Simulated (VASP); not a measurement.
# ZnHIO4 (P1) in VASP: single point with r2SCAN

Aim: the single point of ZnHIO4 with r2SCAN.

All numbers are computed with VASP 6.6.1; they aren't measurements. Logs are shortened: lines on timing, memory, paths and dates and some standing lists are left out, and cuts for length are marked.

## Step 1: The cell of the first run

The typed cell holds 14 atoms: a = 4.578 Å, b = 5.957 Å, c = 6.188 Å, α = 89.90°, β = 90.12°, γ = 67.53°.

## Step 2: Single point, r2SCAN

Input file POSCAR:

```
ZnHIO4
1.0
    4.5780860000      0.0050110000      0.0056570000
    2.2830210000     -5.5018620000     -0.0047520000
   -0.0056030000     -0.0085370000     -6.1882870000
I Zn O H
2 2 8 2
Direct
    0.7574570000      0.3908360000      0.6723550000
    0.1869760000      0.6158640000      0.1337830000
    0.4635350000      0.9941260000      0.9171570000
    0.4405380000      0.0091360000      0.3971290000
    0.7108340000      0.0977850000      0.6280000000
    0.7836930000      0.8986820000      0.1301190000
    0.0165230000      0.3329320000      0.4295610000
    0.4018950000      0.6762800000      0.9242310000
    0.5546880000      0.3337540000      0.4468150000
    0.8817200000      0.6826940000      0.9166390000
    0.2261000000      0.1859980000      0.1361120000
    0.3794060000      0.8141110000      0.6459730000
    0.0338910000      0.3397820000      0.1594400000
    0.3410900000      0.6757910000      0.6273460000
```

Input file INCAR.step1:

```
PREC = Accurate
ENCUT = 520
ISMEAR = -1
SIGMA = 0.1
LREAL = F
LASPH = T
NELM = 100
NBANDS = 57
GGA = PE
ALGO = Normal
EDIFF = 1E-4
LWAVE = T
LCHARG = F
```

Input file INCAR.step2:

```
PREC = Accurate
ENCUT = 520
EDIFF = 1E-6
ISMEAR = -1
SIGMA = 0.1
LREAL = F
LASPH = T
NELM = 100
ALGO = Normal
ISIF = 2
LWAVE = F
LCHARG = F
METAGGA = R2SCAN
LMIXTAU = T
NBANDS = 57
ISTART = 1
```

Input file KPOINTS:

```
Automatic mesh
0
Gamma
  4 3 3
  0 0.5 0.5
```

Potentials or basis: VASP PAW PBE potentials, release 64 (I, Zn, O, H).

Run with:

```sh
cat potpaw_PBE.64/I/POTCAR potpaw_PBE.64/Zn/POTCAR potpaw_PBE.64/O/POTCAR potpaw_PBE.64/H/POTCAR > POTCAR
cp INCAR.step1 INCAR
mpirun -np 1 vasp_std > vasp.out
cp INCAR.step2 INCAR
mpirun -np 1 vasp_std > vasp.out
```

OUTCAR:

```text
PREC = Accurate
   ENCUT = 520
   EDIFF = 1E-6
   ISMEAR = -1
   LREAL = F
   LASPH = T
   NELM = 100
   ISIF = 2
   METAGGA = R2SCAN
   ISTART = 1

 ion  position               nearest neighbor table
   1  0.757  0.391  0.672-   9 1.78   5 1.86   7 1.87  14 2.03   8 2.42  12 2.46  10 2.53
   2  0.187  0.616  0.134-   8 1.75  10 1.87   6 1.97  13 2.03  11 2.50   9 2.69   3 3.26
   3  0.464  0.994  0.917-  11 1.84   6 1.89   8 2.02  10 2.10  12 2.11   5 2.32   4 2.97   2 3.26

   4  0.441  0.009  0.397-  11 1.97  12 2.01   5 2.08   7 2.16   6 2.20   9 2.21   3 2.97
   5  0.711  0.098  0.628-   9 1.72   1 1.86   4 2.08   3 2.32
   6  0.784  0.899  0.130-  10 1.78   3 1.89   2 1.97   4 2.20
   7  0.017  0.333  0.430-   1 1.87   4 2.16
   8  0.402  0.676  0.924-   2 1.75  12 1.89   3 2.02   1 2.42
   9  0.555  0.334  0.447-   5 1.72   1 1.78   4 2.21   2 2.69
  10  0.882  0.683  0.917-   6 1.78   2 1.87   3 2.10   1 2.53
  11  0.226  0.186  0.136-  13 1.01   3 1.84   4 1.97   2 2.50
  12  0.379  0.814  0.646-  14 0.91   8 1.89   4 2.01   3 2.11   1 2.46
  13  0.034  0.340  0.159-  11 1.01   2 2.03
  14  0.341  0.676  0.627-  12 0.91   1 2.03

  LATTYP: Found a triclinic cell.
 ALAT       =     5.9659937931
 B/A-ratio  =     0.9984480871
 C/A-ratio  =     1.0372614588
 COS(alpha) =     0.0017249283
 COS(beta)  =     0.0033664017
 COS(gamma) =     0.7051193866

  Lattice vectors:

 A1 = (   2.2950650000,   5.5068730000,   0.0104090000)
 A2 = (  -2.2830210000,   5.5018620000,   0.0047520000)
 A3 = (   0.0056030000,   0.0085370000,   6.1882870000)

Analysis of symmetry for initial positions (statically):
=====================================================================
 Subroutine PRICEL returns:
 Original cell was already a primitive cell.

 Routine SETGRP: Setting up the symmetry group for a
 triclinic supercell.

 Subroutine GETGRP returns: Found  1 space group operations
 (whereof  1 operations were pure point group operations)
 out of a pool of  2 trial point group operations.

The static configuration has the point symmetry C_1 .

Analysis of symmetry for dynamics (positions and initial velocities):
=====================================================================
 Subroutine PRICEL returns:
 Original cell was already a primitive cell.

 Routine SETGRP: Setting up the symmetry group for a
 triclinic supercell.

 Subroutine GETGRP returns: Found  1 space group operations
 (whereof  1 operations were pure point group operations)
 out of a pool of  2 trial point group operations.

The dynamic configuration has the point symmetry C_1 .

 Subroutine INISYM returns: Found  1 space group operations
 (whereof  1 operations are pure point group operations),
 and found     1 'primitive' translations

----------------------------------------------------------------------------------------

                                     Primitive cell

  volume of cell :     155.9409

  direct lattice vectors                    reciprocal lattice vectors
     4.578086000  0.005011000  0.005657000     0.218333128  0.090598537 -0.000322668
     2.283021000 -5.501862000 -0.004752000     0.000198545 -0.181674478  0.000250448
    -0.005603000 -0.008537000 -6.188287000     0.000199436  0.000222329 -0.161596095

  length of vectors
     4.578092238  5.956735090  6.188295425     0.236384335  0.181674759  0.161596371

  position of ions in fractional coordinates (direct lattice)
     0.757457000  0.390836000  0.672355000
     0.186976000  0.615864000  0.133783000
     0.463535000  0.994126000  0.917157000
     0.440538000  0.009136000  0.397129000
     0.710834000  0.097785000  0.628000000
     0.783693000  0.898682000  0.130119000
     0.016523000  0.332932000  0.429561000
     0.401895000  0.676280000  0.924231000
     0.554688000  0.333754000  0.446815000
     0.881720000  0.682694000  0.916639000
     0.226100000  0.185998000  0.136112000
     0.379406000  0.814111000  0.645973000
     0.033891000  0.339782000  0.159440000
     0.341090000  0.675791000  0.627346000

  ion indices of the primitive-cell ions
   primitive index   ion index
                 1           1
                 2           2
                 3           3
                 4           4
                 5           5
                 6           6
                 7           7
                 8           8
                 9           9
                10          10
                11          11
                12          12
                13          13
                14          14

----------------------------------------------------------------------------------------

 KPOINTS: Automatic mesh

Automatic generation of k-mesh.
 Grid dimensions read from file:
 generate k-points for:    4    3    3

 Generating k-lattice:

  Cartesian coordinates                     Fractional coordinates (reciprocal lattice)
     0.054583282  0.022649634 -0.000080667     0.250000000  0.000000000  0.000000000
     0.000066182 -0.060558159  0.000083483    -0.000000000  0.333333333  0.000000000
     0.000066479  0.000074110 -0.053865365     0.000000000  0.000000000  0.333333333

  Length of vectors
     0.059096084  0.060558253  0.053865457

  Shift w.r.t. Gamma in fractional coordinates (k-lattice)
     0.000000000  0.500000000  0.500000000

 Subroutine IBZKPT returns following result:
 ===========================================

 Found     19 irreducible k-points:

 Following reciprocal coordinates:
            Coordinates               Weight
 -0.000000  0.166667  0.166667      2.000000
  0.250000  0.166667  0.166667      2.000000
  0.500000  0.166667  0.166667      2.000000
 -0.250000  0.166667  0.166667      2.000000
  0.000000  0.500000  0.166667      2.000000
  0.250000  0.500000  0.166667      2.000000
[... 11 lines left out ...]
  0.250000  0.500000  0.500000      2.000000
  0.500000  0.500000  0.500000      1.000000
   k-points           NKPTS =     19   k-points in BZ     NKDIM =     19   number of bands    NBANDS=     57
   number of dos      NEDOS =    301   number of ions     NIONS =     14
   total plane-waves  NPLWV =  82944
   dimension x,y,z NGX =    36 NGY =   48 NGZ =   48
   dimension x,y,z NGXF=    72 NGYF=   96 NGZF=   96
   ions per type =               2   2   8   2
   NGX,Y,Z   is equivalent  to a cutoff of  13.07, 13.40, 12.89 a.u.
   NGXF,Y,Z  is equivalent  to a cutoff of  26.15, 26.79, 25.79 a.u.
 SYSTEM =  unknown system
   PREC   = accura    normal or accurate (medium, high low for compatibility)
   ISTART =      1    job   : 0-new  1-cont  2-samecut
   ICHARG =      0    charge: 1-file 2-atom 10-const
   ISPIN  =      1    spin polarized calculation?
   LNONCOLLINEAR =      F non collinear calculations
   LSORBIT =      F    spin-orbit coupling
   LASPH  =      T    aspherical Exc in radial PAW
   ENCUT  =  520.0 eV  38.22 Ry    6.18 a.u.   8.51 11.08 11.51*2*pi/ulx,y,z
   NELM   =    100;   NELMIN=  2; NELMDL=  0     # of ELM steps
   EDIFF  = 0.1E-05   stopping-criterion for ELM
   LREAL  =      F    real-space projection
   EDIFFG = 0.1E-04   stopping-criterion for IOM
   NSW    =      0    number of steps for IOM
   IBRION =     -1    ionic relax: 0-MD 1-quasi-New 2-CG
   NFREE  =      0    steps in history (QN), initial steepest desc. (CG)
   ISIF   =      2    stress and relaxation
   ISYM   =      2    0-nonsym 1-usesym 2-fastsym
   POTIM  = 0.5000    time-step for ionic-motion
   TEBEG  =    0.0;   TEEND  =   0.0 temperature during run
   PSTRESS=    0.0 pullay stress
   NELECT =      88.0000    total number of electrons
   NUPDOWN=      -1.0000    fix difference up-down
   EMIN   =  10.00;   EMAX   =-10.00  energy-range for DOS
   EFERMI =   0.00;   METHOD = LEGACY
   ISMEAR =    -1;   SIGMA  =   0.10  broadening in eV -4-tet -1-fermi 0-gaus
   EFERMI_NEDOS =   21; number of points for ismear=-14 and -15
   IALGO  =     38    algorithm
   IMIX   =      4    mixing-type and parameters
     AMIX     =   0.40;   BMIX     =  1.00
     AMIX_MAG =   1.60;   BMIX_MAG =  1.00
  volume/ion in A,a.u.               =      11.14        75.17
  Fermi-wavevector in a.u.,A,eV,Ry     =   1.352848  2.556512 24.901358  1.830198
  Thomas-Fermi vector in A             =   2.480153
   LORBIT       =      0    0 simple, 1 ext, 2 COOP (PROOUT), +10 PAW based schemes
   METAGGA = R2SCAN    functional components
   LHFCALC =     F    Hartree Fock is set to
   AEXX    =    0.0000 exact exchange contribution
   IVDW    =     0    specifies the selected vdW correction
   LEPSILON=     F    determine dielectric tensor
   LRPA    =     F    only Hartree local field effects (RPA)
 non-spin polarized calculation
  energy-cutoff  :      520.00
  volume of cell :      155.94
 maximum number of plane-waves:      4214
 NGX is ok and might be reduce to    36
   NGX = 17   NGY = 23   NGZ = 23

 number of electron      87.9999986 magnetization

 Free energy of the ion-electron system (eV)
  ---------------------------------------------------
  ext. energy  EPLUGINS =         0.00000000
  ---------------------------------------------------
  free energy    TOTEN  =      -116.61034995 eV

  energy without entropy =     -116.40919836  energy(sigma->0) =     -116.50977415

 E-fermi :   5.1566     XC(G=0): -11.0988

 val. band max:        5.1399282489   @ k =   0.5000   0.5000   0.5000
 cond. band min:       5.1614210150   @ k =   0.2500  -0.1667   0.1667
 fundamental gap:      0.0214927661
 Fermi energy:         5.1566272144

 k-point     1 :      -0.0000    0.1667    0.1667
  band No.  band energies     occupation
      1     -19.7098      2.00000
      2     -19.1039      2.00000
      3     -17.4533      2.00000
      4     -16.9523      2.00000
      5     -16.1092      2.00000
      6     -15.1181      2.00000
[... 1110 lines left out ...]
     55      13.0967      0.00000
     56      13.6234      0.00000
 [bands above 56 left out]

------------------------ aborting loop because EDIFF is reached ----------------------------------------

  FORCE on cell =-STRESS in cart. coord.  units (eV):
  Direction    XX          YY          ZZ          XY          YZ          ZX
  --------------------------------------------------------------------------------------
  -------------------------------------------------------------------------------------
  Total       35.8838484     28.7266635     33.6432646     -2.9330945     -0.9805674     -1.1481791
  in kB      368.6800256    295.1452399    345.6596827    -30.1353790    -10.0746058    -11.7966921
  external PRESSURE =     336.4949827 kB  Pullay stress =       0.0000000 kB

 VOLUME and BASIS-vectors are now :
 -----------------------------------------------------------------------------
  energy-cutoff  :      520.00
  volume of cell :      155.94
      direct lattice vectors                 reciprocal lattice vectors
     4.578086000  0.005011000  0.005657000     0.218333128  0.090598537 -0.000322668
     2.283021000 -5.501862000 -0.004752000     0.000198545 -0.181674478  0.000250448
    -0.005603000 -0.008537000 -6.188287000     0.000199436  0.000222329 -0.161596095

 POSITION                                       TOTAL-FORCE (eV/Angst)
 -----------------------------------------------------------------------------------
      4.35622     -2.15227     -4.15830         4.391438      0.424747     -0.929099
      2.26127     -3.38860     -0.82976        -1.663235     -1.694343     -3.438212
      4.38657     -5.47505     -5.67773         0.296972      0.196944      2.422975
      2.03545     -0.05145     -2.45510         0.079064     -0.054750     -0.248931
      3.47399     -0.53980     -3.88269        -0.582075      6.631142     -5.072533
      5.63879     -4.94161     -0.80505         1.110683     -3.995675     -6.975651
      0.83333     -1.83533     -2.65974         2.201950     -1.194856     -3.354068
      3.37869     -3.72668     -5.72035         0.604973      1.432982     -3.022519
      3.29887     -1.83730     -2.76347        -5.310408     -5.362211      6.310188
      5.59006     -3.75950     -5.67068         0.260089      5.408127      6.098868
      1.45898     -1.02336     -0.84190        -0.697907      0.037510      2.125899
      3.59197     -4.48274     -3.99919         3.243965     -5.374336      5.138294
      0.92999     -1.87062     -0.98808        -0.573773      2.587783      0.140841
      3.10087     -3.72176     -3.88348        -3.361737      0.956937      0.803946
 -----------------------------------------------------------------------------------
    total drift:                               -0.002129      0.015339      0.009167

  FREE ENERGIE OF THE ION-ELECTRON SYSTEM (eV)
  ---------------------------------------------------
  free  energy   TOTEN  =      -116.6103499467 eV

  energy  without entropy=     -116.4091983600  energy(sigma->0) =     -116.50977415
```

It took 11 min on 1 thread of Intel Xeon Platinum 8259CL at 2.50GHz (Skylake/Cascade Lake), shared host; peak memory 0.38 GiB.

What came out:

```
Free energy            : -116.6103 eV
Pressure               : 33.6 GPa
Largest force          : 9.837 eV/Å
Band gap on the k mesh : zero (bands 44 and 45 overlap by 0.02 eV)
```

Forces in eV/Å, atoms in the order of the input:
```
I    4.391  0.425 -0.929
I   -1.663 -1.694 -3.438
Zn   0.297  0.197  2.423
Zn   0.079 -0.055 -0.249
O   -0.582  6.631 -5.073
O    1.111 -3.996 -6.976
O    2.202 -1.195 -3.354
O    0.605  1.433 -3.023
O   -5.310 -5.362  6.310
O    0.260  5.408  6.099
O   -0.698  0.038  2.126
O    3.244 -5.374  5.138
H   -0.574  2.588  0.141
H   -3.362  0.957  0.804
```

Levels at points of the mesh, in eV from the Fermi level:
| k point | band 40 | band 41 | band 42 | band 43 | band 44 | band 45 | band 46 | band 47 | band 48 | band 49 |
| --- | --- | --- | --- | --- | --- | --- | --- | --- | --- | --- |
| (0.00, 0.50, 0.50) | -2.35 | -1.45 | -0.80 | -0.69 | -0.35 | 0.05 | 0.55 | 1.83 | 2.50 | 4.24 |
| (0.50, 0.50, 0.50) | -2.48 | -2.37 | -2.05 | -0.46 | -0.02 | 0.12 | 0.74 | 1.75 | 1.97 | 3.98 |

Caveat: the k points lie up to 0.38 Å⁻¹ apart; the PAW data sets were made with another functional, which shifts forces and pressure a little; spin-orbit coupling is left out, which moves the levels of the heavy elements.
